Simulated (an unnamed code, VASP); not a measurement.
# HfS2 in two plane-wave programs, part 2 of 2

Aim: how closely do two programs agree when they are given the same cell, functional and k mesh? Of the first pair: The structure shown is the start of the unnamed-code relaxation below; VASP solves that cell, so the two are compared at the walk's first step.

VASP 6.6.1 and the unnamed code.

So far: The structure; the unnamed code: relaxation, PBE with D3(BJ); VASP: single point, PBE with D3(BJ), start cell, pair 1.

**3. VASP: single point, PBE with D3(BJ), start cell, pair 1 (continued)**

Level of this step: PBE with D3(BJ); plane waves and PAW (S, Hf_pv) (VASP).

Numbers of over 12 decimals in the logs are rounded to 6 here.

OUTCAR, selected parts (step 3):

```text
ion  position               nearest neighbor table
   1  0.333  0.667  0.000-   3 2.57   3 2.57   3 2.57
   2  0.667  0.333  0.496-   3 2.57   3 2.57   3 2.57
   3  0.000  0.000  0.248-   2 2.57   2 2.57   1 2.57   1 2.57   2 2.57   1 2.57

  LATTYP: Found a hexagonal cell.
 ALAT       =     3.6800000000
 C/A-ratio  =     1.5896739130

 Subroutine GETGRP returns: Found 12 space group operations
 (whereof  6 operations were pure point group operations)

The static configuration has the point symmetry C_3v.
 The point group associated with its full space group is D_3d.

 Found     35 irreducible k-points:

   k-points           NKPTS =     35   k-points in BZ     NKDIM =     35   number of bands    NBANDS=     17

   dimension x,y,z NGX =    24 NGY =   24 NGZ =   40
   dimension x,y,z NGXF=    48 NGYF=   48 NGZF=   80

   ENCUT  =  400.0 eV  29.40 Ry    5.42 a.u.   6.00  6.00  9.54*2*pi/ulx,y,z

   NELECT =      22.0000    total number of electrons

 k-points in reciprocal lattice and weights: Automatic mesh
   0.00000000  0.00000000  0.00000000       0.004
   0.12500000 -0.00000000  0.00000000       0.023
   0.25000000 -0.00000000  0.00000000       0.023
   0.37500000 -0.00000000  0.00000000       0.023
   0.50000000 -0.00000000  0.00000000       0.012
   0.12500000  0.12500000  0.00000000       0.023
   0.25000000  0.12500000  0.00000000       0.047
   0.37500000  0.12500000  0.00000000       0.047
   0.25000000  0.25000000  0.00000000       0.023
[...]
0.25000000  0.25000000  0.50000000       0.023
   0.37500000  0.25000000  0.50000000       0.023

 average (electrostatic) potential at core
       1 -87.3611       2 -87.3611       3 -39.6098

 E-fermi :   3.7163

 k-point     1 :       0.0000    0.0000    0.0000
  band No.  band energies     occupation
    ...
      7       0.3861      2.00000
      8       0.3861      2.00000
      9       2.9818      2.00000
     10       2.9818      2.00000
     11       3.2048      2.00000
     12       5.0552      0.00000
     13       5.0552      0.00000
     14       5.6740      0.00000
     15       8.3451      0.00000
     16       8.3451      0.00000
    ...

 k-point     2 :       0.1250   -0.0000    0.0000
  band No.  band energies     occupation
    ...
      7       0.2197      2.00000
      8       0.4740      2.00000
      9       1.9923      2.00000
     10       2.6043      2.00000
     11       3.1583      2.00000
     12       5.0374      0.00000
     13       5.5075      0.00000
     14       5.9432      0.00000
     15       7.9913      0.00000
     16       8.3379      0.00000
    ...

 k-point     3 :       0.2500   -0.0000    0.0000
  band No.  band energies     occupation
    ...
      7      -0.0118      2.00000
      8       0.4992      2.00000
      9       0.6511      2.00000
     10       2.0592      2.00000
     11       2.6500      2.00000
     12       4.7159      0.00000
     13       6.2031      0.00000
     14       6.4851      0.00000
     15       8.4488      0.00000
     16       8.5843      0.00000
    ...

 Edisp (eV)   -0.96286

  Total      -2.09572    -2.09572    -1.24100    -0.00000    -0.00000     0.00000
  in kB     -48.93966   -48.93965   -28.98013    -0.00000    -0.00000     0.00000
  external pressure =      -42.29 kB  Pullay stress =        0.00 kB

  energy-cutoff  :      400.00
  volume of cell :       68.61
      direct lattice vectors                 reciprocal lattice vectors
     3.680000000  0.000000000  0.000000000     0.271739130  0.156888684  0.000000000
    -1.840000000  3.186973000  0.000000000     0.000000000  0.313777368  0.000000000
     0.000000000  0.000000000  5.850000000     0.000000000  0.000000000  0.170940171

 POSITION                                       TOTAL-FORCE (eV/Angst)
 -----------------------------------------------------------------------------------
     -0.00000      2.12465      0.00000        -0.000000      0.000000      0.341686
      1.84000      1.06232      2.90000         0.000000      0.000000     -0.341686
      0.00000      0.00000      1.45000         0.000000      0.000000      0.000000
 -----------------------------------------------------------------------------------
    total drift:                               -0.000000     -0.000000     -0.000024

  FREE ENERGIE OF THE ION-ELECTRON SYSTEM (eV)
  ---------------------------------------------------
  free  energy   TOTEN  =       -23.8379272732 eV

  energy  without entropy=      -23.8379272732  energy(sigma->0) =      -23.83792727

 total charge
# of ion       s       p       d       tot
------------------------------------------
    1        1.342   2.414   0.000   3.756
    2        1.342   2.414   0.000   3.756
    3        0.304   6.491   1.389   8.184
--------------------------------------------------
tot          2.987  11.320   1.389  15.696

[... 3 further parts left out ...]
```

The run ends at a pressure of -4.23 GPa, with forces up to 0.34 eV/Å.

**4. Side by side**

Known differences besides the potentials themselves: fixed occupations in the unnamed code, narrow Gaussian smearing in VASP; the data sets hold 38 valence electrons in the unnamed code (on its default PAW (the set named soft_2) files) and 22 in VASP; the cutoff is 420 eV in the unnamed code and 400 eV in VASP. Total energies have different zeros and are not compared.

Forces (eV/Å; atoms numbered as in POSCAR):

| atom | unnamed code x, y, z | VASP x, y, z |
| --- | --- | --- |
| S1 | 0.000, 0.000, 0.279 | 0.000, 0.000, 0.342 |
| S2 | 0.000, 0.000, -0.279 | 0.000, 0.000, -0.342 |
| Hf3 | 0.000, 0.000, 0.000 | 0.000, 0.000, 0.000 |

The forces differ by 30 meV/Å r.m.s., which is 18.3 % of the r.m.s. force of 0.161 eV/Å (both taken over all components).

**5. The unnamed code: relaxation, PBE with D3(BJ)**

This run makes the geometry at which the two programs are then compared. The cell compared in this pair holds 67.13 Å³, against 68.61 Å³ for the pair before.

The structure compared here is the end of the unnamed-code relaxation.

This is the run of step 2 again, met here at its other cell.

**6. VASP: single point, PBE with D3(BJ), cell relaxed in part, pair 2**

The same cell, functional and mesh now go to VASP, with its own data sets.

The input, INCAR:

```
SYSTEM = HfS2
PREC = Accurate
ENCUT = 500
EDIFF = 1E-06
NELM = 120
ISMEAR = 0
SIGMA = 0.01
LREAL = .FALSE.
ALGO = Normal
GGA = PE
IVDW = 12
NBANDS = 17
LASPH = .TRUE.
LORBIT = 11
LWAVE = .FALSE.
LCHARG = .FALSE.
ISIF = 2
GGA_COMPAT = .FALSE.
EFERMI = MIDGAP
```

The input, POSCAR:

```
HfS2
1.0
    3.6800000000      0.0000000000      0.0000000000
   -1.8400000000      3.1869734859      0.0000000000
    0.0000000000      0.0000000000      5.7235215593
S Hf
2 1
Direct
    0.3333333333      0.6666666667      0.9994316792
    0.6666666667      0.3333333333      0.4962948165
    0.0000000000      0.0000000000      0.2478632479
```

The input, KPOINTS:

```
Automatic mesh
0
Gamma
8 8 4
0 0 0
```

The projector-augmented-wave data sets are S and Hf_pv (PBE family, release 64).

Run with:

```console
> mpirun -np 1 vasp_std
```

The program printed:

```text
[... set-up lines as in an earlier step ...]
 entering main loop
       N       E                     dE             d eps       ncg     rms          rms(c)
DAV:   1     0.901492159427E+02    0.90149E+02   -0.10832E+04  1190   0.112E+03
DAV:   2    -0.196747243133E+02   -0.10982E+03   -0.10698E+03  1547   0.240E+02
DAV:   3    -0.247056034220E+02   -0.50309E+01   -0.50168E+01  1578   0.454E+01
DAV:   4    -0.247633838904E+02   -0.57780E-01   -0.57748E-01  1696   0.559E+00
[...]
DAV:  12    -0.228661115126E+02   -0.20578E-05   -0.17117E-05  1562   0.222E-02    0.228E-02
DAV:  13    -0.228661135800E+02   -0.20674E-05   -0.52309E-06  1394   0.128E-02    0.632E-03
DAV:  14    -0.228661136703E+02   -0.90329E-07   -0.66017E-07  1124   0.515E-03
   1 F= -.23852798E+02 E0= -.23852798E+02  d E =0.000000E+00
```

OUTCAR, selected parts (step 6):

```text
 Edisp (eV)   -0.98668

  Total      -1.58541    -1.58541    -0.20323    -0.00000    -0.00000     0.00000
  in kB     -37.84102   -37.84102    -4.85084    -0.00000    -0.00000     0.00000
  external pressure =      -26.84 kB  Pullay stress =        0.00 kB

 POSITION                                       TOTAL-FORCE (eV/Angst)
 -----------------------------------------------------------------------------------
     -0.00000      2.12465      5.72027         0.000000      0.000000      0.060539
      1.84000      1.06232      2.84055        -0.000000      0.000000     -0.060539
      0.00000      0.00000      1.41865         0.000000      0.000000      0.000000
 -----------------------------------------------------------------------------------
    total drift:                                0.000000     -0.000000     -0.000009

  FREE ENERGIE OF THE ION-ELECTRON SYSTEM (eV)
  ---------------------------------------------------
  free  energy   TOTEN  =       -23.8527979093 eV

  energy  without entropy=      -23.8527979093  energy(sigma->0) =      -23.85279791

[... 1 part as in an earlier step ...]

[... 2 further parts left out ...]
[key lines of the parts left out:]
E-fermi :   3.9935
```

The run ends at a pressure of -2.68 GPa, with forces up to 0.061 eV/Å.

**7. Differences**

What differs besides the data sets and the points named for the pairs above, as far as they apply: the data sets hold 38 valence electrons in the unnamed code (on its default PAW (the set named soft_2) files) and 22 in VASP; the cutoff is 420 eV in the unnamed code and 500 eV in VASP; the unnamed code's pressure holds a Pulay correction, VASP's none. Total energies have different zeros and are not compared.

Compared:

| quantity | unnamed code | VASP | difference |
| --- | --- | --- | --- |
| pressure (GPa) | -2.09 | -2.68 | +0.59 |
| gap on the k mesh (eV) | 0.966 | 0.985 | -0.019 |

Forces (eV/Å; atoms numbered as in POSCAR):

| atom | unnamed code x, y, z | VASP x, y, z |
| --- | --- | --- |
| S1 | 0.000, 0.000, -0.005 | 0.000, 0.000, 0.061 |
| S2 | 0.000, 0.000, 0.005 | 0.000, 0.000, -0.061 |
| Hf3 | 0.000, 0.000, 0.000 | 0.000, 0.000, 0.000 |

The forces differ by 31 meV/Å r.m.s., where the r.m.s. force is 0.002 eV/Å in the unnamed code and 0.029 eV/Å in VASP: the atoms lie near their places of rest in the unnamed code, so a percentage would say little (all taken over all components). A gap on the mesh is an upper bound, since the band edges may lie between its points; neither run holds spin-orbit coupling, which can move the band edges of a compound of Hf.

**8. Summary of results**

| Property | Result |
| --- | --- |
| r.m.s. force difference (single point, PBE with D3(BJ), start cell, pair 1) | 30 meV/Å |
| r.m.s. force difference (single point, PBE with D3(BJ), cell relaxed in part, pair 2) | 31 meV/Å |
| difference in pressure (single point, PBE with D3(BJ), cell relaxed in part, pair 2) | 0.59 GPa |

**Reading.** The r.m.s. force difference is 31 meV/Å (single point, PBE with D3(BJ), cell relaxed in part, pair 2), beyond the 12 meV/Å picked in this series as the mark of a large difference. The data sets hold unlike numbers of valence electrons (38 in the unnamed code and 22 in VASP), so part of the differences may come from the potentials. What causes the difference of the single point, PBE with D3(BJ), start cell, pair 1 pair stays open here. What causes the difference of the single point, PBE with D3(BJ), cell relaxed in part, pair 2 pair stays open here. Such differences can come from data sets, numerical settings and the points named under the comparisons, not from the functional's error against experiment.

[Lines on the potential files, build, host, timing and source positions are cut from VASP's logs without a mark.]

[Logs are printed without paths, hosts, clocks, repeated set-up lines and the standing remarks that a program may print on its own settings, such as how far it seeks lower states.]

[Hosts, paths, dates, database ids (printed as entryN), source tags and the programs' standing remarks are cut or masked in the printed files.]

[VASP runs that did not converge can be left out without a line of their own.]
